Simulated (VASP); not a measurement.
# A VASP study of MnS (Browneite) (PBEsol + U): structure first, properties next

Wanted: the relaxed cell of MnS (Browneite) and its properties. The steps: magnetic order: ferromagnetic, magnetic order: antiferromagnetic, q = (0, 0, 1/2), magnetic order: antiferromagnetic, q = (1/2, 1/2, 0), the orders side by side, first try, full relaxation (PBEsol + U), density, ELF and potential (PBEsol + U), band structure (PBEsol + U), density of states (PBEsol + U), optical spectrum (PBEsol + U), volume scan with PBEsol + U and fit for PBEsol + U. The start is a cell from a database of measured crystal structures.

Calculated with VASP 6.6.1; PBEsol, DFT+U (Mn d 4 eV), spin-polarised from a ferromagnetic start (one magnetic atom a cell); plane waves and PAW (Mn_pv, S), in the first sound run; inputs show where later runs differ.

**1. Set-up**

It takes space group F-43m (No. 216, cubic). Conventional cell: a = 5.600 Å, b = 5.600 Å, c = 5.600 Å, α = 90.00°, β = 90.00°, γ = 90.00°. Nearest to Mn lie 4 S at 2.42 Å. Nearest to S lie 4 Mn at 2.42 Å. Farther neighbours and most contacts between anions are not listed.

**2. Magnetic order: ferromagnetic**

The properties of a magnet depend on its order, so a few collinear patterns are compared first on the cell as listed, beginning with all moments parallel. PBEsol restores the gradient expansion of exchange and is tuned for the cells of solids. A Hubbard U penalises fractional filling of the localised shell, which semilocal functionals favour.

File INCAR:

```
SYSTEM = MnS
PREC = Accurate
ENCUT = 400
EDIFF = 1E-06
NELM = 100
ISMEAR = 0
SIGMA = 0.05
LREAL = .FALSE.
ALGO = Normal
GGA = PS
NBANDS = 19
ISPIN = 2
MAGMOM = 4 0
LDAU = .TRUE.
LDAUTYPE = 2
LDAUL = 2 -1
LDAUU = 4 0
LDAUJ = 0 0
LDAUPRINT = 1
LASPH = .TRUE.
LMAXMIX = 4
LORBIT = 11
LWAVE = .FALSE.
LCHARG = .FALSE.
KPAR = 4
ISIF = 2
```

File POSCAR:

```
MnS
1.0
    0.0000000000      2.8000000000      2.8000000000
    2.8000000000      0.0000000000      2.8000000000
    2.8000000000      2.8000000000      0.0000000000
Mn S
1 1
Direct
    0.0000000000      0.0000000000      0.0000000000
    0.2500000000      0.2500000000      0.2500000000
```

File KPOINTS:

```
Automatic mesh
0
Gamma
7 7 7
0 0 0
```

The projector-augmented-wave data sets are Mn_pv and S (PBE family, release 64).

On the command line:

```bash
> mpirun -np 4 vasp_std
```

The log of the run:

```text
[banner, memory and clock lines left out]
running    4 mpi-ranks, on    1 nodes
 distrk:  each k-point on    1 cores,    4 groups
 distr:  one band on    1 cores,    1 groups

 POSCAR found type information on POSCAR MnS
 POSCAR found :  2 types and       2 ions
|                                                                             |
|               ----> ADVICE to this user running VASP <----                  |
|                                                                             |
|     You enforced a specific xc type in the INCAR file but a different       |
|     [... a line on the potential file left out ...]
|     I HOPE YOU KNOW WHAT YOU ARE DOING!                                     |
|                                                                             |

 LDA part: xc-table for (Slater+PW92), standard interpolation
 POSCAR, INCAR and KPOINTS ok, starting setup
 FFT: planning ... GRIDC
 FFT: planning ... GRID_SOFT
 FFT: planning ... GRID
 WAVECAR not read
 entering main loop
       N       E                     dE             d eps       ncg     rms          rms(c)
DAV:   1     0.130901621679E+03    0.13090E+03   -0.90801E+03  1584   0.811E+02
DAV:   2    -0.606799980891E+01   -0.13697E+03   -0.12911E+03  1598   0.251E+02
DAV:   3    -0.129440861324E+02   -0.68761E+01   -0.68232E+01  1757   0.627E+01
DAV:   4    -0.130303139349E+02   -0.86228E-01   -0.86188E-01  1703   0.730E+00
DAV:   5    -0.130318330223E+02   -0.15191E-02   -0.15190E-02  1699   0.101E+00    0.110E+01
DAV:   6    -0.132143122302E+02   -0.18248E+00   -0.77391E+00  1622   0.307E+01    0.117E+01
DAV:   7    -0.135219444933E+02   -0.30763E+00   -0.84634E-01  1637   0.872E+00    0.695E+00
DAV:   8    -0.135691684169E+02   -0.47224E-01   -0.77559E-02  1662   0.257E+00    0.360E+00
DAV:   9    -0.135706030176E+02   -0.14346E-02   -0.16001E-02  1665   0.130E+00    0.424E-01
DAV:  10    -0.135706069797E+02   -0.39621E-05   -0.46319E-03  1616   0.811E-01    0.250E-01
DAV:  11    -0.135707778907E+02   -0.17091E-03   -0.32038E-04  1682   0.154E-01    0.118E-01
DAV:  12    -0.135708248103E+02   -0.46920E-04   -0.12968E-04  1652   0.112E-01    0.829E-02
DAV:  13    -0.135708627942E+02   -0.37984E-04   -0.21616E-05  1643   0.445E-02    0.308E-02
DAV:  14    -0.135708619851E+02    0.80911E-06   -0.12882E-05  1683   0.259E-02    0.394E-03
DAV:  15    -0.135708626551E+02   -0.67007E-06   -0.24416E-06  1611   0.953E-03
   1 F= -.13570863E+02 E0= -.13570863E+02  d E =-.149592E-21  mag=     5.0000
```

Wall time 22 s (4 MPI ranks of AMD EPYC 7R43, shared host); peak memory 0.55 GiB.

The logs omit lines about the potential files and the build; timing stands in the text.

OUTCAR, selected parts (step 2):

```text
ion  position               nearest neighbor table
   1  0.000  0.000  0.000-   2 2.42   2 2.42   2 2.42   2 2.42
   2  0.250  0.250  0.250-   1 2.42   1 2.42   1 2.42   1 2.42

  LATTYP: Found a face centered cubic cell.
 ALAT       =     5.6000000000

 Subroutine GETGRP returns: Found 24 space group operations
 (whereof 24 operations were pure point group operations)

The static configuration has the point symmetry T_d .

 Found     20 irreducible k-points:

   k-points           NKPTS =     20   k-points in BZ     NKDIM =     20   number of bands    NBANDS=     19

   dimension x,y,z NGX =    28 NGY =   28 NGZ =   28
   dimension x,y,z NGXF=    56 NGYF=   56 NGZF=   56

   ENCUT  =  400.0 eV  29.40 Ry    5.42 a.u.   6.46  6.46  6.46*2*pi/ulx,y,z

   NELECT =      19.0000    total number of electrons

 k-points in reciprocal lattice and weights: Automatic mesh
   0.00000000  0.00000000  0.00000000       0.003
   0.14285714  0.00000000  0.00000000       0.023
   0.28571429  0.00000000  0.00000000       0.023
   0.42857143  0.00000000  0.00000000       0.023
   0.14285714  0.14285714  0.00000000       0.017
   0.28571429  0.14285714  0.00000000       0.070
   0.42857143  0.14285714  0.00000000       0.070
  -0.42857143  0.14285714  0.00000000       0.070
  -0.28571429  0.14285714  0.00000000       0.070
[...]
-0.42857143  0.42857143  0.14285714       0.070
  -0.28571429  0.42857143  0.14285714       0.070

atom =   1  type =  1  l = 2

 onsite density matrix

spin component  1

  0.9389  0.0000  0.0000 -0.0000 -0.0000
  0.0000  0.9389 -0.0000  0.0000 -0.0000
  0.0000 -0.0000  0.9321  0.0000 -0.0000
 -0.0000  0.0000  0.0000  0.9389  0.0000
 -0.0000 -0.0000 -0.0000  0.0000  0.9321

spin component  2

  0.0598 -0.0000  0.0000  0.0000  0.0000
 -0.0000  0.0598  0.0000 -0.0000  0.0000
  0.0000  0.0000  0.0168 -0.0000  0.0000
  0.0000 -0.0000 -0.0000  0.0598  0.0000
  0.0000  0.0000  0.0000  0.0000  0.0168

 occupancies and eigenvectors

  o =  0.0168  v =  0.0000  0.0000  0.0000  0.0000  0.0000  0.0000  0.0000 -1.0000 -0.0000  0.0041      0.0000  0.0000  0.0000  0.0000  0.0000  0.0000  0.0000  0.0000  0.0000  0.0000
  o =  0.0168  v =  0.0000  0.0000  0.0000  0.0000  0.0000 -0.0000 -0.0000  0.0041  0.0000  1.0000      0.0000  0.0000  0.0000  0.0000  0.0000  0.0000  0.0000  0.0000  0.0000  0.0000
  o =  0.0598  v =  0.0000  0.0000  0.0000  0.0000  0.0000  0.0108  0.9982  0.0000  0.0597  0.0000      0.0000  0.0000  0.0000  0.0000  0.0000  0.0000  0.0000  0.0000  0.0000  0.0000
  o =  0.0598  v =  0.0000  0.0000  0.0000  0.0000  0.0000 -0.0172 -0.0595 -0.0000  0.9981  0.0000      0.0000  0.0000  0.0000  0.0000  0.0000  0.0000  0.0000  0.0000  0.0000  0.0000
  o =  0.0598  v =  0.0000  0.0000  0.0000  0.0000  0.0000 -0.9998  0.0119 -0.0000 -0.0165 -0.0000      0.0000  0.0000  0.0000  0.0000  0.0000  0.0000  0.0000  0.0000  0.0000  0.0000
  o =  0.9321  v =  0.0000 -0.0000  0.0116 -0.0000 -0.9999  0.0000  0.0000  0.0000  0.0000  0.0000      0.0000  0.0000  0.0000  0.0000  0.0000  0.0000  0.0000  0.0000  0.0000  0.0000
  o =  0.9321  v =  0.0000  0.0000 -0.9999  0.0000 -0.0116  0.0000  0.0000  0.0000  0.0000  0.0000      0.0000  0.0000  0.0000  0.0000  0.0000  0.0000  0.0000  0.0000  0.0000  0.0000
  o =  0.9389  v =  1.0000  0.0000  0.0000  0.0000  0.0000  0.0000  0.0000  0.0000  0.0000  0.0000      0.0000  0.0000  0.0000  0.0000  0.0000  0.0000  0.0000  0.0000  0.0000  0.0000
  o =  0.9389  v =  0.0000  0.9794  0.0000 -0.2020 -0.0000  0.0000  0.0000  0.0000  0.0000  0.0000      0.0000  0.0000  0.0000  0.0000  0.0000  0.0000  0.0000  0.0000  0.0000  0.0000
  o =  0.9389  v =  0.0000  0.2020  0.0000  0.9794 -0.0000  0.0000  0.0000  0.0000  0.0000  0.0000      0.0000  0.0000  0.0000  0.0000  0.0000  0.0000  0.0000  0.0000  0.0000  0.0000

 average (electrostatic) potential at core
       1 -70.5698       2 -87.0155

 E-fermi :   4.4583

 spin component 1
 k-point     1 :       0.0000    0.0000    0.0000
  band No.  band energies     occupation
    ...
      8      -0.4626      1.00000
      9      -0.4626      1.00000
     10       4.1372      1.00000
     11       4.1372      1.00000
     12       4.1372      1.00000
     13       5.3232      0.00000
     14      10.2306      0.00000
     15      10.2306      0.00000
     16      10.2306      0.00000
     17      14.8771      0.00000
    ...

 k-point     2 :       0.1429    0.0000    0.0000
  band No.  band energies     occupation
    ...
      8      -0.4684      1.00000
      9      -0.4684      1.00000
     10       2.9930      1.00000
     11       3.9451      1.00000
     12       3.9451      1.00000
     13       6.2705      0.00000
     14      10.0381      0.00000
     15      10.5119      0.00000
     16      10.5119      0.00000
     17      14.1099      0.00000
    ...

 k-point     3 :       0.2857    0.0000    0.0000
  band No.  band energies     occupation
    ...
      8      -0.4527      1.00000
      9      -0.4527      1.00000
     10       1.3887      1.00000
     11       3.5390      1.00000
     12       3.5390      1.00000
     13       7.0987      0.00000
     14      10.2747      0.00000
     15      10.7423      0.00000
     16      10.7423      0.00000
     17      14.2070      0.00000
    ...

 k-point     4 :       0.4286    0.0000    0.0000
  band No.  band energies     occupation
    ...
      8      -0.3989      1.00000
      9      -0.3989      1.00000
     10       0.1065      1.00000
     11       3.2220      1.00000
     12       3.2220      1.00000
     13       7.2605      0.00000
     14      10.5715      0.00000
     15      10.5715      0.00000
     16      11.0105      0.00000
     17      15.0664      0.00000
    ...

 k-point     5 :       0.1429    0.1429    0.0000
  band No.  band energies     occupation
    ...
      8      -0.5153      1.00000
      9      -0.4311      1.00000
     10       3.1246      1.00000
     11       3.6259      1.00000
     12       3.6259      1.00000
     13       6.6109      0.00000
     14       9.5154      0.00000
     15      10.8901      0.00000
     16      10.8901      0.00000
     17      12.7997      0.00000
    ...

 k-point     6 :       0.2857    0.1429    0.0000
  band No.  band energies     occupation
    ...
      8      -0.5329      1.00000
      9      -0.4017      1.00000
     10       1.9065      1.00000
     11       3.1631      1.00000
     12       3.2661      1.00000
     13       7.4722      0.00000
     14       9.4130      0.00000
     15      10.7980      0.00000
     16      11.3821      0.00000
     17      12.9333      0.00000
    ...

  Total        0.5557559      0.5557559      0.5557559      0.0000000     -0.0000000      0.0000000
  in kB       20.2810561     20.2810561     20.2810561      0.0000000     -0.0000000      0.0000000
  external PRESSURE =      20.2810561 kB  Pullay stress =       0.0000000 kB

  energy-cutoff  :      400.00
  volume of cell :       43.90
      direct lattice vectors                 reciprocal lattice vectors
     0.000000000  2.800000000  2.800000000    -0.178571429  0.178571429  0.178571429
     2.800000000  0.000000000  2.800000000     0.178571429 -0.178571429  0.178571429
     2.800000000  2.800000000  0.000000000     0.178571429  0.178571429 -0.178571429

 POSITION                                       TOTAL-FORCE (eV/Angst)
 -----------------------------------------------------------------------------------
      0.00000      0.00000      0.00000         0.000000      0.000000     -0.000000
      1.40000      1.40000      1.40000        -0.000000     -0.000000      0.000000
 -----------------------------------------------------------------------------------
    total drift:                               -0.000000     -0.000000     -0.000000

  FREE ENERGIE OF THE ION-ELECTRON SYSTEM (eV)
  ---------------------------------------------------
  free  energy   TOTEN  =       -13.5708626551 eV

  energy  without entropy=      -13.5708626551  energy(sigma->0) =      -13.57086266

 total charge
# of ion       s       p       d       tot
------------------------------------------
    1        0.270   6.224   4.875  11.369
    2        1.307   2.463   0.000   3.770
--------------------------------------------------
tot          1.577   8.687   4.875  15.139

 magnetization (x)
# of ion       s       p       d       tot
------------------------------------------
    1        0.047   0.061   4.458   4.566
    2        0.005   0.019   0.000   0.025
--------------------------------------------------
tot          0.053   0.081   4.458   4.591

[... 6 further parts left out ...]
```

The gap is read on the k-mesh alone, so it is an upper bound where the band edges lie off the mesh. The valence top and the conduction bottom belong to opposite spins. The PAW data sets were made with PBE, which is usual practice but a small mismatch for other functionals. At this level the cell is under a pressure of 2.0 GPa, so at these settings it is away from equilibrium.

Numbers from this step:

```
SCF cycles                                        : 15
electrons                                         : 19
bands                                             : 19
irreducible k-points                              : 20
symmetry operations                               : 24
free energy (TOTEN)                               : -13.57 eV
Fermi energy                                      : 4.458 eV
pressure                                          : 2.028 GPa
moment of the cell, from the last line of the log : 5 μB
metallic                                          : no
valence top at k                                  : 0, 0, 0
conduction bottom at k                            : 0.4286, 0.4286, 0
least direct gap at k                             : 0, 0, 0
gap on the k-mesh                                 : 1.117 eV
least direct gap on the k-mesh                    : 1.186 eV
```

Spin moment in the PAW sphere by atom:

```tsv
atom	spin moment in the PAW sphere (μB)
Mn1	4.57
S2	0.03
```

The run ends ferromagnetic with a largest moment of 4.57 μB, and the mesh shows a gap of 1.12 eV.

[end of part 1 of 10]

[Lines on the potential files, build, host, timing and source positions are cut from VASP's logs without a mark.]

[Logs are printed without paths, hosts, clocks, repeated set-up lines and the standing remarks that a program may print on its own settings, such as how far it seeks lower states.]

[Hosts, paths, dates, database ids (printed as entryN), source tags and the programs' standing remarks are cut or masked in the printed files.]

[A measured line is paired with the nearest computed mode of its activity, which favours agreement.]

[In band tables of VASP the shares of atoms and orbitals are scaled to a sum of 1 inside the atoms' spheres.]
